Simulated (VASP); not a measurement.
**Sc5Te2Rh (a cell with a defect): single point with PBE**

The system is Sc5Te2Rh (a cell with a defect).

```xyz
8
Lattice="3.9713 6.7348 -0.0597 -3.7498 6.6069 -0.0428 -0.0084 -0.0294 3.8794" Properties=species:S:1:pos:R:3 pbc="T T T"
Sc   -1.9704    6.6917    3.8052
Sc    2.8724    5.0755    3.7576
Sc   -0.8857    1.5324    3.8423
Sc    1.4545    2.6689    1.8468
Sc   -2.1725    4.1007    1.8984
Rh    3.9585    6.7157    1.8105
Te   -0.0359    4.3356    0.0154
Te    0.1584    9.0246    3.7716
```

The cell was built by a generator and needn't be a form met in nature.

```json
{
  "Program": "VASP 6.6.1",
  "Task": "single point",
  "Functional": "PBE",
  "Potentials or basis": "VASP PAW PBE potentials, release 64 (Sc_sv, Rh_pv, Te)",
  "Cutoff": "520 eV",
  "k mesh": "2 × 2 × 4",
  "Occupations": "fermi-dirac, width 0.1 eV",
  "Spin": "no spin polarisation"
}
```

```
Pressure               : 1.0 GPa
Largest force          : 1.170 eV/Å
Band gap on the k mesh : none (metal or under the smearing width)
```

Forces in eV/Å, atoms in the order of the input:
```
Sc   0.378 -0.109 -0.084
Sc   0.054  0.655  0.096
Sc  -0.782  0.038 -0.143
Sc   0.262 -0.149  0.360
Sc  -1.132 -0.293  0.027
Rh   0.783 -0.449  0.159
Te   0.533  0.805 -0.400
Te  -0.097 -0.497 -0.016
```

Stress tensor (GPa, compression positive):
```
-1.22 -1.31  0.02
-1.31  4.04  0.23
 0.02  0.23  0.29
```

Levels at points of the mesh, in eV from the Fermi level:
```tsv
k point	band 38	band 39	band 40	band 41	band 42	band 43	band 44	band 45
(0.00, 0.00, 0.00)	-1.36	-1.11	-0.43	0.46	0.60	0.64	0.86	1.10
(0.50, 0.00, 0.00)	-1.13	-0.96	-0.41	-0.08	0.53	0.68	1.00	1.07
(0.00, 0.50, 0.00)	-1.03	-0.90	-0.37	-0.15	0.46	0.81	1.04	1.10
(0.50, 0.50, 0.00)	-1.32	-0.88	-0.50	-0.06	0.55	0.68	0.87	0.90
(0.00, 0.00, 0.50)	-1.40	-0.50	-0.37	-0.26	-0.10	0.31	0.49	0.62
(0.50, 0.00, 0.50)	-1.16	-0.61	-0.38	-0.24	0.10	0.12	0.36	0.53
(0.00, 0.50, 0.50)	-1.05	-0.59	-0.37	-0.24	0.01	0.19	0.25	0.55
(0.50, 0.50, 0.50)	-0.98	-0.49	-0.38	-0.16	-0.04	0.17	0.24	0.58
```

Run time: 2.8 min on 1 thread of AMD EPYC 9R45 (Zen 5) (shared host), peak memory 0.35 GiB.

Caveat: the k mesh is coarse (spacing up to 0.48 Å⁻¹), so the values aren't converged. Spin-orbit coupling is left out, which matters for the levels of Te.
